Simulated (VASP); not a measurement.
# Mg in VASP: single point with revPBE

Aim: the single point of Mg with revPBE.

Everything below comes from runs of VASP 6.6.1. Logs are shortened: lines on timing, memory, paths and dates and some standing lists are left out, and cuts for length are marked.

### 1 The cell of the first run

The typed cell holds 36 atoms: a = 9.467 Å, b = 9.734 Å, c = 10.525 Å, α = 89.99°, β = 90.00°, γ = 118.95°.

### 2 Single point, revPBE

INCAR

```
  PREC = Accurate
  ENCUT = 520
  EDIFF = 1E-7
  ISMEAR = 1
  SIGMA = 0.15
  LREAL = Auto
  LASPH = T
  NELM = 80
  ALGO = Normal
  ISIF = 2
  LWAVE = F
  LCHARG = F
  GGA = RE
  NBANDS = 60
```

KPOINTS

```
Automatic mesh
0
Gamma
  2 2 2
```

POSCAR

```
Mg
1.0
    9.4669500000      0.0122900000      0.0001000000
   -4.7228300000      8.5116400000      0.0004500000
    0.0001100000      0.0006200000     10.5245200000
Mg
36
Direct
    0.0001100000      0.0009800000      0.0001800000
    0.1086900000      0.2172000000      0.2501900000
    0.0001300000      0.0010000000      0.5001700000
    0.1086600000      0.2171700000      0.7502000000
    0.0001200000      0.3343100000      0.0001900000
    0.1086700000      0.5505200000      0.2501800000
    0.0001400000      0.3343400000      0.5002000000
    0.1086800000      0.5505300000      0.7502100000
    0.0001100000      0.6676900000      0.0001700000
    0.1087100000      0.8838700000      0.2501900000
    0.0000900000      0.6676400000      0.5001800000
    0.1087000000      0.8838700000      0.7501800000
    0.3334400000      0.0009800000      0.0001300000
    0.4420100000      0.2171800000      0.2501300000
    0.3334700000      0.0010100000      0.5001400000
    0.4420300000      0.2172100000      0.7501400000
    0.3334900000      0.3343500000      0.0001300000
    0.4420100000      0.5505400000      0.2501500000
    0.3334400000      0.3343000000      0.5001200000
    0.4420000000      0.5505300000      0.7501400000
    0.3334400000      0.6676700000      0.0001400000
    0.4420300000      0.8838600000      0.2501600000
    0.3334300000      0.6676500000      0.5001300000
    0.4420200000      0.8838400000      0.7501400000
    0.6668000000      0.0010100000      0.0001900000
    0.7753500000      0.2171900000      0.2501800000
    0.6667800000      0.0009700000      0.5001700000
    0.7753400000      0.2171800000      0.7501600000
    0.6668100000      0.3343300000      0.0001900000
    0.7753400000      0.5505400000      0.2501400000
    0.6667900000      0.3343200000      0.5001700000
    0.7753100000      0.5505000000      0.7501400000
    0.6667500000      0.6676400000      0.0001600000
    0.7753600000      0.8838500000      0.2501400000
    0.6667700000      0.6676600000      0.5001700000
    0.7753700000      0.8838600000      0.7501400000
```

Potentials or basis: VASP PAW PBE potentials, release 64 (Mg).

Launch:

```
cat potpaw_PBE.64/Mg/POTCAR > POTCAR
mpirun -np 1 vasp_std > vasp.out
```

OUTCAR:

```text
PREC = Accurate
   ENCUT = 520
   EDIFF = 1E-7
   ISMEAR = 1
   LREAL = Auto
   LASPH = T
   NELM = 80
   ISIF = 2
   GGA = RE

 ion  position               nearest neighbor table
   1  0.000  0.001  0.000-  25 3.16  13 3.16   4 3.21   2 3.21  34 3.22  36 3.23  10 3.23  12 3.23
                             9 3.24   5 3.24  33 3.25  17 3.25
   2  0.109  0.217  0.250-  14 3.16  26 3.16   3 3.21   1 3.21  19 3.22  17 3.23   5 3.23   7 3.23
                             6 3.24  10 3.24  18 3.25  34 3.25
   3  0.000  0.001  0.500-  15 3.16  27 3.16   2 3.21   4 3.21  36 3.22  34 3.23  10 3.23  12 3.23
                             7 3.24  11 3.24  19 3.25  35 3.25
   4  0.109  0.217  0.750-  28 3.16  16 3.16   1 3.21   3 3.21  17 3.23  19 3.23   5 3.23   7 3.23
                            12 3.24   8 3.24  36 3.25  20 3.25
   5  0.000  0.334  0.000-  29 3.16  17 3.16   8 3.21   6 3.21  26 3.22  28 3.23   2 3.23   4 3.23
                             1 3.24   9 3.25  25 3.25  21 3.25
   6  0.109  0.551  0.250-  18 3.16  30 3.16   7 3.21   5 3.21  23 3.22  21 3.23  11 3.23   9 3.23
                             2 3.24  10 3.24  26 3.25  22 3.25
   7  0.000  0.334  0.500-  19 3.16  31 3.16   6 3.21   8 3.21  28 3.22  26 3.23   4 3.23   2 3.23
                            11 3.24   3 3.24  23 3.25  27 3.25
   8  0.109  0.551  0.750-  20 3.16  32 3.16   5 3.21   7 3.21  21 3.22  23 3.23   9 3.23  11 3.23
                            12 3.24   4 3.24  24 3.25  28 3.25
   9  0.000  0.668  0.000-  33 3.16  21 3.16  12 3.21  10 3.21  30 3.22  32 3.23   8 3.23   6 3.23
[... 41 lines left out ...]
  30  0.775  0.551  0.250-  18 3.16   6 3.16  29 3.21  31 3.21   9 3.22  11 3.23  33 3.23  35 3.23
                            34 3.24  26 3.24  14 3.25  10 3.25
  31  0.667  0.334  0.500-   7 3.16  19 3.16  32 3.21  30 3.21  16 3.22  14 3.23  28 3.23  26 3.23
                            27 3.24  35 3.24  11 3.25  15 3.25
  32  0.775  0.550  0.750-  20 3.16   8 3.16  31 3.21  29 3.21  11 3.22   9 3.23  35 3.23  33 3.23
                            36 3.24  28 3.24  16 3.25  12 3.25
  33  0.667  0.668  0.000-  21 3.16   9 3.16  34 3.21  36 3.21  18 3.22  20 3.23  30 3.23  32 3.23
                            29 3.24  25 3.24  17 3.25   1 3.25
  34  0.775  0.884  0.250-  22 3.16  10 3.16  35 3.21  33 3.21   1 3.22   3 3.23  25 3.23  27 3.23
                            30 3.24  26 3.24  18 3.25   2 3.25
  35  0.667  0.668  0.500-  11 3.16  23 3.16  36 3.21  34 3.21  20 3.22  18 3.23  32 3.23  30 3.23
                            27 3.24  31 3.24  19 3.25   3 3.25
  36  0.775  0.884  0.750-  12 3.16  24 3.16  35 3.21  33 3.21   3 3.22   1 3.23  27 3.23  25 3.23
                            32 3.24  28 3.24   4 3.25  20 3.25

  LATTYP: Found a triclinic cell.
 ALAT       =    16.5777429964
 B/A-ratio  =     0.5710643469
 C/A-ratio  =     0.6348584377
 COS(alpha) =     0.0000210913
 COS(beta)  =     0.0000785029
 COS(gamma) =     0.8579056721

  Lattice vectors:

 A1 = ( -14.2110700000,  -8.5362200000,  -0.0006500000)
 A2 = (  -9.4669500000,  -0.0122900000,  -0.0001000000)
 A3 = (  -0.0001100000,  -0.0006200000, -10.5245200000)

Analysis of symmetry for initial positions (statically):
=====================================================================
 Subroutine PRICEL returns:
 Original cell was already a primitive cell.

 Routine SETGRP: Setting up the symmetry group for a
 triclinic supercell.

 Subroutine GETGRP returns: Found  1 space group operations
 (whereof  1 operations were pure point group operations)
 out of a pool of  2 trial point group operations.

The static configuration has the point symmetry C_1 .

Analysis of symmetry for dynamics (positions and initial velocities):
=====================================================================
 Subroutine PRICEL returns:
 Original cell was already a primitive cell.

 Routine SETGRP: Setting up the symmetry group for a
 triclinic supercell.

 Subroutine GETGRP returns: Found  1 space group operations
 (whereof  1 operations were pure point group operations)
 out of a pool of  2 trial point group operations.

The dynamic configuration has the point symmetry C_1 .

 Subroutine INISYM returns: Found  1 space group operations
 (whereof  1 operations are pure point group operations),
 and found     1 'primitive' translations

----------------------------------------------------------------------------------------

[... 90 lines left out ...]

 KPOINTS: Automatic mesh

Automatic generation of k-mesh.
 Grid dimensions read from file:
 generate k-points for:    2    2    2

 Generating k-lattice:

  Cartesian coordinates                     Fractional coordinates (reciprocal lattice)
     0.052777304  0.029284396 -0.000002277     0.500000000  0.000000000 -0.000000000
    -0.000076205  0.058700802 -0.000003457    -0.000000000  0.500000000  0.000000000
    -0.000000498 -0.000002788  0.047508105     0.000000000 -0.000000000  0.500000000

  Length of vectors
     0.060357432  0.058700852  0.047508105

  Shift w.r.t. Gamma in fractional coordinates (k-lattice)
     0.000000000  0.000000000  0.000000000

 Subroutine IBZKPT returns following result:
 ===========================================

 Found      8 irreducible k-points:

 Following reciprocal coordinates:
            Coordinates               Weight
  0.000000  0.000000  0.000000      1.000000
  0.500000  0.000000 -0.000000      1.000000
  0.000000  0.500000 -0.000000      1.000000
  0.500000  0.500000 -0.000000      1.000000
  0.000000 -0.000000  0.500000      1.000000
  0.500000  0.000000  0.500000      1.000000
 -0.000000  0.500000  0.500000      1.000000
  0.500000  0.500000  0.500000      1.000000
   k-points           NKPTS =      8   k-points in BZ     NKDIM =      8   number of bands    NBANDS=     60
   number of dos      NEDOS =    301   number of ions     NIONS =     36
   total plane-waves  NPLWV = 403200
   dimension x,y,z NGX =    70 NGY =   72 NGZ =   80
   dimension x,y,z NGXF=   140 NGYF=  144 NGZF=  160
   ions per type =              36
   NGX,Y,Z   is equivalent  to a cutoff of  12.29, 12.30, 12.64 a.u.
   NGXF,Y,Z  is equivalent  to a cutoff of  24.58, 24.59, 25.27 a.u.
 SYSTEM =  unknown system
   PREC   = accura    normal or accurate (medium, high low for compatibility)
   ISTART =      0    job   : 0-new  1-cont  2-samecut
   ICHARG =      2    charge: 1-file 2-atom 10-const
   ISPIN  =      1    spin polarized calculation?
   LNONCOLLINEAR =      F non collinear calculations
   LSORBIT =      F    spin-orbit coupling
   LASPH  =      T    aspherical Exc in radial PAW
   ENCUT  =  520.0 eV  38.22 Ry    6.18 a.u.  17.60 18.10 19.57*2*pi/ulx,y,z
   NELM   =     80;   NELMIN=  2; NELMDL= -5     # of ELM steps
   EDIFF  = 0.1E-06   stopping-criterion for ELM
   LREAL  =      T    real-space projection
   EDIFFG = 0.1E-05   stopping-criterion for IOM
   NSW    =      0    number of steps for IOM
   IBRION =     -1    ionic relax: 0-MD 1-quasi-New 2-CG
   NFREE  =      0    steps in history (QN), initial steepest desc. (CG)
   ISIF   =      2    stress and relaxation
   ISYM   =      2    0-nonsym 1-usesym 2-fastsym
   POTIM  = 0.5000    time-step for ionic-motion
   TEBEG  =    0.0;   TEEND  =   0.0 temperature during run
   PSTRESS=    0.0 pullay stress
   NELECT =      72.0000    total number of electrons
   NUPDOWN=      -1.0000    fix difference up-down
   EMIN   =  10.00;   EMAX   =-10.00  energy-range for DOS
   EFERMI =   0.00;   METHOD = LEGACY
   ISMEAR =     1;   SIGMA  =   0.15  broadening in eV -4-tet -1-fermi 0-gaus
   EFERMI_NEDOS =   21; number of points for ismear=-14 and -15
   IALGO  =     38    algorithm
   IMIX   =      4    mixing-type and parameters
     AMIX     =   0.40;   BMIX     =  1.00
     AMIX_MAG =   1.60;   BMIX_MAG =  1.00
  volume/ion in A,a.u.               =      23.57       159.09
  Fermi-wavevector in a.u.,A,eV,Ry     =   0.719349  1.359372  7.040508  0.517463
  Thomas-Fermi vector in A             =   1.808521
   LORBIT       =      0    0 simple, 1 ext, 2 COOP (PROOUT), +10 PAW based schemes
   GGA     = RE    functional components
   LHFCALC =     F    Hartree Fock is set to
   AEXX    =    0.0000 exact exchange contribution
   IVDW    =     0    specifies the selected vdW correction
   LEPSILON=     F    determine dielectric tensor
   LRPA    =     F    only Hartree local field effects (RPA)
 non-spin polarized calculation
 Methfessel and Paxton  Order N= 1 SIGMA  =   0.15
  energy-cutoff  :      520.00
  volume of cell :      848.67
 maximum number of plane-waves:     22918
   NGX = 35   NGY = 37   NGZ = 39

 number of electron      72.0000000 magnetization

 Free energy of the ion-electron system (eV)
  ---------------------------------------------------
  ext. energy  EPLUGINS =         0.00000000
  ---------------------------------------------------
  free energy    TOTEN  =       -47.87248224 eV

  energy without entropy =      -47.91542454  energy(sigma->0) =      -47.88679634

 E-fermi :   2.4872     XC(G=0):  -8.3296

 val. band max:        2.4866641243   @ k =   0.5000   0.5000  -0.0000
 cond. band min:       2.5180815983   @ k =   0.5000   0.0000  -0.0000
 fundamental gap:      0.0314174740
 Fermi energy:         2.4872061450

 k-point     1 :       0.0000    0.0000    0.0000
  band No.  band energies     occupation
      1      -4.2333      2.00000
      2      -2.8801      2.00000
      3      -2.8801      2.00000
      4      -2.1756      2.00000
      5      -2.1756      2.00000
      6      -2.0595      2.00000
[... 397 lines left out ...]
     47       3.6118     -0.00000
     48       3.6118     -0.00000
 [bands above 48 left out]

------------------------ aborting loop because EDIFF is reached ----------------------------------------

  FORCE on cell =-STRESS in cart. coord.  units (eV):
  Direction    XX          YY          ZZ          XY          YZ          ZX
  --------------------------------------------------------------------------------------
  -------------------------------------------------------------------------------------
  Total       -1.2356310     -0.9718799     -1.0698429     -0.0117057     -0.0215722     -0.0020991
  in kB       -2.3327115     -1.8347836     -2.0197251     -0.0220988     -0.0407255     -0.0039628
  external PRESSURE =      -2.0624067 kB  Pullay stress =       0.0000000 kB

 VOLUME and BASIS-vectors are now :
 -----------------------------------------------------------------------------
  energy-cutoff  :      520.00
  volume of cell :      848.67
      direct lattice vectors                 reciprocal lattice vectors
     9.466950000  0.012290000  0.000100000     0.105554607  0.058568791 -0.000004554
    -4.722830000  8.511640000  0.000450000    -0.000152411  0.117401605 -0.000006915
     0.000110000  0.000620000 10.524520000    -0.000000996 -0.000005576  0.095016210

 POSITION                                       TOTAL-FORCE (eV/Angst)
 -----------------------------------------------------------------------------------
     -0.00359      0.00834      0.00189        -0.000017      0.000438     -0.000143
      0.00319      1.85022      2.63324        -0.000045     -0.000903     -0.000387
     -0.00344      0.00882      5.26405        -0.000361      0.000008     -0.000122
      0.00310      1.85027      7.89560         0.000445     -0.000469     -0.000469
     -1.57775      2.84553      0.00215        -0.000272      0.000471     -0.000223
     -1.57121      4.68732      2.63328        -0.000161     -0.000857     -0.000035
[... 28 lines left out ...]
      3.15909      5.69139      5.26442         0.000411      0.000860     -0.000520
      3.16615      7.53309      7.89534         0.000468     -0.000727      0.000531
 -----------------------------------------------------------------------------------
    total drift:                               -0.005206     -0.002803      0.001200

  FREE ENERGIE OF THE ION-ELECTRON SYSTEM (eV)
  ---------------------------------------------------
  free  energy   TOTEN  =       -47.8724822446 eV

  energy  without entropy=      -47.9154245352  energy(sigma->0) =      -47.88679634
```

Wall time 10 min (1 thread of AMD EPYC 7R43 (Zen 3), shared host); peak memory 0.82 GiB.

What came out:

```yaml
Free_energy: -47.8725 eV
Pressure: -0.2 GPa
Band_gap_on_the_k_mesh: zero (bands 36 and 37 overlap by 0.56 eV)
```

Caveat: the k points lie up to 0.38 Å⁻¹ apart, too coarse for converged energies and pressures of a metal; the PAW data sets were made with another functional, which shifts forces and pressure a little.

The gap in the log of VASP goes by the Fermi energy; the results here count the filled bands.